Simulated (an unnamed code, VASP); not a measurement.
# NaTaBr3 in two plane-wave programs, part 2 of 2

Aim: how closely do two programs agree when they are given the same cell, functional and k mesh? The cell is generated by rule, not measured, and may not be a known phase. The cell is taken from a series of runs on this material, whose earlier steps may have relaxed, scaled, displaced or heated it; both programs get it as it stands.

VASP 6.6.1 and the unnamed code.

So far: The structure; VASP: relaxation of cell and atoms, PBE.

The structure was built from a prototype and need not be the compound's stable phase.

**3. The unnamed code: relaxation of cell and atoms, PBE**

Level of this step: the unnamed code beside VASP: Kohn-Sham DFT, plane waves, PBE (unnamed code).

The unnamed code runs on its default PAW (the set named soft_2) files.

The same cell, functional, mesh and smearing now go to the unnamed code, which takes its cutoff from its data sets.

input.yaml

```yaml
crystal:
  lattice:
    - [5.6628, 0.0, 0.0]
    - [0.0, 5.6628, 0.0]
    - [0.0, 0.0, 5.6628]
  atoms:
    - { symbol: Na, position: [0.0, 0.0, 0.0] }
    - { symbol: Ta, position: [0.5, 0.5, 0.5] }
    - { symbol: Br, position: [0.5, 0.5, 0.0] }
    - { symbol: Br, position: [0.5, 0.0, 0.5] }
    - { symbol: Br, position: [0.0, 0.5, 0.5] }
kpoints:
  mp_grid: { grid: [4, 4, 4] }
hamiltonian:
  xc: pbe
scf:
  occupations: { method: fermi_dirac, width: 0.02 }
relax:
  f_tol: 0.01
  max_steps: 80
  cell: {}
output:
  write_density: true
  write_potential: true
  elf: true
  volumetric_format: npy
```

On the command line:

```
$ dft run input.yaml --threads 4 --pin off --max-ram 9216MiB --backend cpu --events-out ev --progress --plain --runs-dir out
```

Numbers of over 12 decimals in the logs are rounded to 6 here.

What it wrote:

```text
Engine: dft, x86_64-unknown-linux-gnu
Pseudopotentials: kind: paw
Pseudopotential: Na, paw, valence charge 9, recommended cutoff 420 eV (normal), Na.paw
Pseudopotential: Ta, paw, valence charge 13, recommended cutoff 420 eV (normal), Ta.paw
Pseudopotential: Br, paw, valence charge 7, recommended cutoff 420 eV (normal), Br.paw
Functional definition: PBE
  parameter kappa = 0.804
  parameter beta = 0.066725
  exchange = pbe_x(kappa = kappa, mu = beta*pi^2/3)
  correlation = pbe_c(beta = beta)
Crystal: 5 atoms, lattice volume = 181.591 Å³
Basis set: ecut = 420 eV, 3575 PW (Γ), exchange–correlation on 80×80×80 points (8 copies of the dense FFT grid, shifted against one another)
Bands: 27, of which v1, the nominal top of the filled ones, is band 22 counted from 1 (21 counted from 0)
Symmetry: 48 space group operations
Space group: Pm-3m (ITA 221), of the structure as read, at distance tolerance 5.7e-5 Å
k-points: 10 of 64
Non-local potential: Na, projectors of the file, l = 0: 3, l = 1: 2, l = 2: 1
Non-local potential: Ta, projectors of the file, l = 0: 3, l = 1: 2, l = 2: 2, l = 3: 1
Non-local potential: Br, projectors of the file, l = 0: 2, l = 1: 2, l = 2: 2
PAW form: soft (Blöchl's): semilocal exchange-correlation on the pseudo side does not see the compensation charge
PAW one-centre angular grid: Na, 110 points (default); XC on 64 Gauss nodes
PAW one-centre angular grid: Ta, 590 points (default); XC on 64 Gauss nodes
PAW one-centre angular grid: Br, 110 points (default); XC on 64 Gauss nodes
Initial density: superposition of atomic densities (neutral atoms: chi_scale 0, normalization atom), corrected by the library's trained network
Initial wavefunctions: pseudopotential atomic-orbital guess
Functional: x = pbe(κ = 0.804, μ = 0.219515), c = pbe(β = 0.066725)
SCF iter   1: F=—  HF=-19769.344501 eV  |F-HF|=—  |Δ(HF+E_count)|=         —  Δρ=3.02e-3  dr2=4.51e-2  ethr=1.77e-3  ⟨swp⟩=7.3  Hψ=1344  notcnv=0
preconditioner: auto → LDOS  [insulator: Δε(μ)=0.052 eV  Ē_g=5.262 eV  σ=0.020 eV  W_gap=0.55  n_scr=26 (ndim 8)  ℏωp=12.6 eV  f_vac=0.183  D(μ)=12.30/eV (n_scr^D=122)  ε∞_Penn≈6.8  β→1.0]
SCF iter   2: F=—  HF=-19769.338994 eV  |F-HF|=—  |Δ(HF+E_count)|=   5.51e-3  Δρ=1.92e-3  dr2=1.79e-2  ethr=1.05e-4  ⟨swp⟩=2.0  Hψ=391  notcnv=0  defer=4
SCF iter   3: F=—  HF=-19769.336870 eV  |F-HF|=—  |Δ(HF+E_count)|=   2.12e-3  Δρ=1.46e-3  dr2=7.36e-3  ethr=4.15e-5  ⟨swp⟩=2.0  Hψ=482  notcnv=0  defer=4
SCF iter   4: F=—  HF=-19769.335520 eV  |F-HF|=—  |Δ(HF+E_count)|=   1.35e-3  Δρ=9.44e-4  dr2=2.49e-3  ethr=1.71e-5  ⟨swp⟩=2.0  Hψ=514  notcnv=0  defer=4
SCF iter   5: F=—  HF=-19769.334931 eV  |F-HF|=—  |Δ(HF+E_count)|=   5.89e-4  Δρ=4.63e-4  dr2=2.87e-4  ethr=5.79e-6  ⟨swp⟩=2.0  Hψ=456  notcnv=0  defer=4
SCF iter   6: F=—  HF=-19769.335147 eV  |F-HF|=—  |Δ(HF+E_count)|=   2.16e-4  Δρ=1.73e-4  dr2=2.68e-5  ethr=6.66e-7  ⟨swp⟩=2.3  Hψ=406  notcnv=0  defer=4
SCF iter   7: F=—  HF=-19769.335101 eV  |F-HF|=—  |Δ(HF+E_count)|=   4.63e-5  Δρ=3.97e-5  dr2=1.96e-6  ethr=6.24e-8  ⟨swp⟩=2.0  Hψ=455  notcnv=0  defer=4
SCF iter   8: F=—  HF=-19769.335102 eV  |F-HF|=—  |Δ(HF+E_count)|=   1.22e-6  Δρ=1.37e-5  dr2=1.41e-7  ethr=4.55e-9  ⟨swp⟩=2.2  Hψ=411  notcnv=0  defer=4
SCF iter   9: F=-19769.335102 eV  HF=-19769.335102 eV  |F-HF|=2.25e-8  |Δ(HF+E_count)|=   3.64e-7  Δρ=3.51e-6  dr2=1.19e-8  ethr=2.33e-10  ⟨swp⟩=8.7  Hψ=1757  notcnv=0
SCF 1 converged in 9 iterations: F = -19769.335102 eV  dr2 = 1.19e-8
  greatest PAW one-centre occupation: 0.999 electrons in one spin orbital (limit 2), on the Na atom at site 0 (counted from 0), in its partial waves of l = 0
relax step   1: F+E_penalty+E_count = -19769.33510234 eV  Δ(F+E_penalty+E_count) = +0.000e0 eV  max|allowed force component| = 2.066e-28 eV/Å  Δτ_max = 0.0000 Å  P = -4.744 GPa  Ω = 181.591 Å³  (9 SCF iters, dr2 threshold 1.00e-7 eV, accepted)
[...]
relax step   4: F+E_penalty+E_count = -19770.11776853 eV  Δ(F+E_penalty+E_count) = -3.174e-2 eV  max|allowed force component| = 6.732e-30 eV/Å  Δτ_max = 0.0000 Å  P = -0.477 GPa  Ω = 144.546 Å³  energy of the carried Pulay correction = +2.795e-3 eV  (7 SCF iters, dr2 threshold 5.00e-7 eV, accepted)
[...]
relax step   5: F+E_penalty+E_count = -19770.12035640 eV  Δ(F+E_penalty+E_count) = -2.588e-3 eV  max|allowed force component| = 1.003e-29 eV/Å  Δτ_max = 0.0000 Å  P = -0.026 GPa  Ω = 142.995 Å³  energy of the carried Pulay correction = +2.926e-3 eV  (6 SCF iters, dr2 threshold 5.00e-7 eV, accepted)
[...]
relax step   6: F+E_penalty+E_count = -19770.11733769 eV  Δ(F+E_penalty+E_count) = +3.019e-3 eV  max|allowed force component| = 8.441e-30 eV/Å  Δτ_max = 0.0000 Å  P = -0.028 GPa  Ω = 142.995 Å³  stress off target by 2.81e-2 GPa  SCF on the basis re-selected at this cell (its energy is not comparable with the rows above)  (7 SCF iters)
basis re-selected at this cell: Δ(F+E_penalty+E_count) = +3.019e-3 eV, ΔP = -0.002 GPa vs the last step (what re-selecting the basis moved, of the pressure what is left beyond the Pulay correction that the steps carried, after the strain that the cell walked since its last selection, with what the two solves' SCF thresholds leave and, on support functions, any second-order correction that the steps lacked; it is no measure of the basis error at this ecutwfc). The dense FFT grid was sized anew with the basis: this SCF ran on 36×36×36 points, the steps before it on 40×40×40, so part of this shift can come from that change (see relax.cell in the input reference). [rest of the remark cut]
SCF converged after 7 iterations
Free energy (F): -19770.117338 eV
Harris-Foulkes:  -19770.117338 eV  (|F-HF|=1.46e-11)
Internal energy: -19770.110479 eV  (E = F + TS)
E sigma→0 (E₀):  -19770.113908 eV
Entropy (-TS):   -0.006859 eV (-1.372 meV/atom)
Fermi energy:    7.179729 eV
--- Per-component energies (eV) ---
  E_band       = -518.305747
  E_kinetic    = 890.862888
  E_local      = -3263.578349  (includes V_loc(G=0)·N_el)
  E_nonlocal   = 340.052203
  E_hartree    = 1133.459215
  E_xc         = -1050.401416
  E_vxc        = -564.333556  (∫ρ·V_xc dr)
  E_paw        = -15400.180030  (= ΣΔE_a)
  E_vpaw       = -188.227509  (= ΣTr[D̂ρ^β])
  E_aug_tail   = 0.000184  (compensation charges beyond the density's cutoff)
  E_ewald      = -2420.325174
  E_smearing   = -0.006859  (= −TS)
  E_closure    = 0.000000  (closes the sum)
  Σ components = -19770.117338   (vs F -19770.117338, Δ=0.00e0)
--- Forces (eV/Å), atoms counted from 1 ---
  atom   1  Na     0.00000000     0.00000000    -0.00000000
  atom   2  Ta    -0.00000000     0.00000000     0.00000000
  atom   3  Br     0.00000000    -0.00000000    -0.00000000
  atom   4  Br     0.00000000     0.00000000    -0.00000000
  atom   5  Br    -0.00000000     0.00000000    -0.00000000
  max |Σ_I F_I| component: 1.71e-30 eV/Å
--- Stress (GPa, compression-positive) ---
       -0.028145      -0.000000       0.000000
       -0.000000      -0.028145       0.000000
        0.000000       0.000000      -0.028145
  P = ⅓ Tr σ = -0.0281 GPa (-0.281 kbar)
--- Band table (eV; the first three rows and the last of 10) ---
  k-point 0: bands = [... 18 lower, 2.9697, 2.9697, 5.9147, 5.9147, 5.9147, 6.9109, 7.5605, 7.5605, ... 1 higher]
  k-point 1: bands = [... 18 lower, 2.8689, 2.8689, 5.9411, 6.7266, 6.7266, 7.5569, 7.5645, 7.7592, ... 1 higher]
  k-point 2: bands = [... 18 lower, 2.8584, 2.8584, 5.9680, 7.5606, 7.5606, 7.5684, 7.6876, 8.9337, ... 1 higher]
  k-point 9: bands = [... 18 lower, 3.5112, 3.5112, 7.5849, 8.2588, 8.2588, 8.2588, 10.5422, 10.5422, ... 1 higher]
--- Relaxed structure (5 steps of the walk, 5 accepted, 1 SCFs on fresh bases) ---
  F+E_penalty+E_count = -19770.11733769 eV   max|allowed force component| = 8.441e-30 eV/Å   (the final SCF, on the basis selected at the relaxed cell)
  cell:  # Å, volume = 142.9954 Å³
    - [5.229265, 0, 0]
    - [0, 5.229265, 0]
    - [0, 0, 5.229265]
  atoms:
    - { symbol: Na, position: [0, 0, 0] }
    - { symbol: Ta, position: [0.5, 0.5, 0.5] }
    - { symbol: Br, position: [0.5, 0.5, 0] }
    - { symbol: Br, position: [0.5, 0, 0.5] }
    - { symbol: Br, position: [0, 0.5, 0.5] }
```

Elapsed: 4.7 s, on 4 threads of Intel Xeon Platinum 8488C (Sapphire Rapids), shared host; peak memory 0.57 GiB.

In the SCF lines HF is the Harris–Foulkes energy and dr2 the Hartree energy of the density residual, in eV; the loop may stop once dr2 is under the threshold and the program's other checks hold. Hψ counts applications of the Hamiltonian.

**4. Comparison**

Known differences besides the potentials themselves: the data sets hold 43 valence electrons in the unnamed code (on its default PAW (the set named soft_2) files) and 39 in VASP; the cutoff is 420 eV in the unnamed code and 600 eV in VASP; the unnamed code adds a Pulay correction to the stress that steers its cell, VASP none. Total energies have different zeros and are not compared.

Both answers:

```
                                         quantity  unnamed   VASP  difference
                                      volume (Å³)  143.00  143.18     -0.13 %
edge a after relaxation, in the typed setting (Å)   5.229   5.231     -0.04 %
```

**5. Outcome**

```json
{
  "difference in volume (relaxation of cell and atoms, PBE)": "-0.13 %"
}
```

What this shows: The difference in volume is -0.13 % (relaxation of cell and atoms, PBE), within the 1.2 % picked in this series as the mark of a large difference, as far as the stopping tolerances let one tell. The data sets hold unlike numbers of valence electrons (43 in the unnamed code and 39 in VASP), so part of the differences may come from the potentials. Such differences can come from data sets, numerical settings and the points named under the comparisons, not from the functional's error against experiment.

[Lines on the potential files, build, host, timing and source positions are cut from VASP's logs without a mark.]

[Logs are printed without paths, hosts, clocks, repeated set-up lines and the standing remarks that a program may print on its own settings, such as how far it seeks lower states.]

[Hosts, paths, dates, database ids (printed as entryN), source tags and the programs' standing remarks are cut or masked in the printed files.]

[VASP runs that did not converge can be left out without a line of their own.]
